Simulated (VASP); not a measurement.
All values below come from PBEsol GGA, VASP's PBE PAW potentials (set 64) (plane waves; VASP).

VASP ran on this input.

**KPOINTS**
```
Automatic
0
gamma
 15 15 15
0 0 0
```

**INCAR**
```
SYSTEM = Sb
PREC = Accurate; ENCUT = 400; LREAL = .FALSE.
LASPH = .TRUE.
EDIFF = 1E-7; NELM = 100; ALGO = Normal
LMAXMIX = 4
ISMEAR = -5
GGA = PS
ISIF = 2
LWAVE = .FALSE.; LCHARG = .TRUE.; LORBIT = 11
NEDOS = 601
```

File POSCAR:
```
Sb
1
    0.0000000000     2.3588529223     2.3588529223
    2.3588529223     0.0000000000     2.3588529223
    2.3588529223     2.3588529223     0.0000000000
Sb
1
Direct
  0.0000000000   0.0000000000   0.0000000000
```

POTCAR, in this order: Sb (PBE.64 set). Program: vasp_std.

Output of the run:

**OUTCAR**
```
 ion  position               nearest neighbor table
   1  0.000  0.000  0.000-
  LATTYP: Found a face centered cubic cell.
 ALAT       =     4.7177058446
 Subroutine PRICEL returns:
 Original cell was already a primitive cell.
 Subroutine GETGRP returns: Found 48 space group operations
The static configuration has the point symmetry O_h .
The dynamic configuration has the point symmetry O_h .
 Subroutine INISYM returns: Found 48 space group operations
 Subroutine IBZKPT returns following result:
 Found    120 irreducible k-points:

 Following reciprocal coordinates:
            Coordinates               Weight
  0.000000  0.000000  0.000000      1.000000
  0.066667  0.000000  0.000000      8.000000
  0.133333  0.000000  0.000000      8.000000
  0.200000  0.000000  0.000000      8.000000
  0.266667  0.000000  0.000000      8.000000
  0.333333  0.000000  0.000000      8.000000
  0.400000  0.000000  0.000000      8.000000
  0.466667  0.000000  0.000000      8.000000
  0.066667  0.066667  0.000000      6.000000
  0.133333  0.066667  0.000000     24.000000
  0.200000  0.066667  0.000000     24.000000
  0.266667  0.066667  0.000000     24.000000
  0.333333  0.066667  0.000000     24.000000
  0.400000  0.066667  0.000000     24.000000
  0.466667  0.066667  0.000000     24.000000
 -0.466667  0.066667  0.000000     24.000000
 -0.400000  0.066667  0.000000     24.000000
 -0.333333  0.066667  0.000000     24.000000
 -0.266667  0.066667  0.000000     24.000000
 -0.200000  0.066667  0.000000     24.000000
 -0.133333  0.066667  0.000000     24.000000
 -0.066667  0.066667  0.000000     12.000000
  0.133333  0.133333  0.000000      6.000000
  0.200000  0.133333  0.000000     24.000000
  0.266667  0.133333  0.000000     24.000000
  0.333333  0.133333  0.000000     24.000000
  0.400000  0.133333  0.000000     24.000000
  0.466667  0.133333  0.000000     24.000000
 -0.466667  0.133333  0.000000     24.000000
 -0.400000  0.133333  0.000000     24.000000
 -0.333333  0.133333  0.000000     24.000000
 -0.266667  0.133333  0.000000     24.000000
 -0.200000  0.133333  0.000000     24.000000
 -0.133333  0.133333  0.000000     12.000000
  0.200000  0.200000  0.000000      6.000000
  0.266667  0.200000  0.000000     24.000000
  0.333333  0.200000  0.000000     24.000000
  0.400000  0.200000  0.000000     24.000000
  0.466667  0.200000  0.000000     24.000000
 -0.466667  0.200000  0.000000     24.000000
   k-points           NKPTS =    120   k-points in BZ     NKDIM =    120   number of bands    NBANDS=      6
   number of dos      NEDOS =    601   number of ions     NIONS =      1
   total plane-waves  NPLWV =  13824
   dimension x,y,z NGX =    24 NGY =   24 NGZ =   24
   dimension x,y,z NGXF=    48 NGYF=   48 NGZF=   48
   ions per type =               1
   PREC   = accura    normal or accurate (medium, high low for compatibility)
   ISTART =      0    job   : 0-new  1-cont  2-samecut
   ICHARG =      2    charge: 1-file 2-atom 10-const
   ISPIN  =      1    spin polarized calculation?
   LNONCOLLINEAR =      F non collinear calculations
   LSORBIT =      F    spin-orbit coupling
   INIWAV =      1    electr: 0-lowe 1-rand  2-diag
   ENCUT  =  400.0 eV  29.40 Ry    5.42 a.u.   5.44  5.44  5.44*2*pi/ulx,y,z
   NELM   =    100;   NELMIN=  2; NELMDL= -5     # of ELM steps
   EDIFF  = 0.1E-06   stopping-criterion for ELM
   LREAL  =      F    real-space projection
   NLSPLINE    = F    spline interpolate recip. space projectors
   LMAXMIX     =    4 max onsite mixed and CHGCAR
   VOSKOWN=      0    Vosko Wilk Nusair interpolation
...
```

OSZICAR:
```
       N       E                     dE             d eps       ncg     rms          rms(c)
DAV:   1     0.511730477954E+01    0.51173E+01   -0.13900E+03  1458   0.428E+02
DAV:   2    -0.418678243321E+01   -0.93041E+01   -0.91058E+01  2046   0.662E+01
DAV:   3    -0.430380528886E+01   -0.11702E+00   -0.11659E+00  1710   0.820E+00
DAV:   4    -0.430425185843E+01   -0.44657E-03   -0.44627E-03  2034   0.631E-01
DAV:   5    -0.430425382730E+01   -0.19689E-05   -0.19696E-05  1824   0.294E-02    0.172E+00
DAV:   6    -0.429953141665E+01    0.47224E-02   -0.20609E-03  1728   0.285E-01    0.981E-01
DAV:   7    -0.429683082404E+01    0.27006E-02   -0.41433E-03  1578   0.402E-01    0.401E-02
DAV:   8    -0.429682544995E+01    0.53741E-05   -0.34727E-05  1878   0.614E-02    0.693E-03
DAV:   9    -0.429682497746E+01    0.47249E-06   -0.39490E-07  1914   0.647E-03    0.119E-03
DAV:  10    -0.429682423555E+01    0.74191E-06   -0.61884E-08  1788   0.177E-03    0.119E-03
DAV:  11    -0.429682412211E+01    0.11344E-06   -0.81553E-10  1008   0.304E-04    0.154E-04
DAV:  12    -0.429682413362E+01   -0.11509E-07   -0.17158E-10  1014   0.114E-04
   1 F= -.42968241E+01 E0= -.42968241E+01  d E =0.000000E+00
```

### OUTCAR
```
------------------------ aborting loop because EDIFF is reached ----------------------------------------
  FORCE on cell =-STRESS in cart. coord.  units (eV):
  Direction    XX          YY          ZZ          XY          YZ          ZX
  --------------------------------------------------------------------------------------
  Total       -0.0120538     -0.0120538     -0.0120538     -0.0000000      0.0000000      0.0000000
  in kB       -0.7357026     -0.7357026     -0.7357026     -0.0000000      0.0000000      0.0000000
  external PRESSURE =      -0.7357026 kB  Pullay stress =       0.0000000 kB
  volume of cell :       26.25
      direct lattice vectors                 reciprocal lattice vectors
     0.000000000  2.358852922  2.358852922    -0.211967434  0.211967434  0.211967434
     2.358852922  0.000000000  2.358852922     0.211967434 -0.211967434  0.211967434
     2.358852922  2.358852922  0.000000000     0.211967434  0.211967434 -0.211967434
 POSITION                                       TOTAL-FORCE (eV/Angst)
 -----------------------------------------------------------------------------------
      0.00000      0.00000      0.00000         0.000000      0.000000     -0.000000
 -----------------------------------------------------------------------------------
    total drift:                                0.000000      0.000000      0.000000
  FREE ENERGIE OF THE ION-ELECTRON SYSTEM (eV)
  ---------------------------------------------------
  free  energy   TOTEN  =        -4.2968241336 eV

  energy  without entropy=       -4.2968241336  energy(sigma->0) =       -4.29682413

 total charge

# of ion       s       p       d       tot
------------------------------------------
    1        1.258   1.040   0.043   2.341
```
(Selected blocks of OUTCAR.)

For a metal the tetrahedron method with Blöchl corrections gives inexact stress and forces.

The structure comes from a measured Sb entry (Fm-3m) of the Crystallography Open Database, whose conditions weren't checked. This fcc cell isn't antimony's stable form at ambient conditions, which is rhombohedral (A7, R-3m). It was relaxed first, which changed the volume by +7 %.
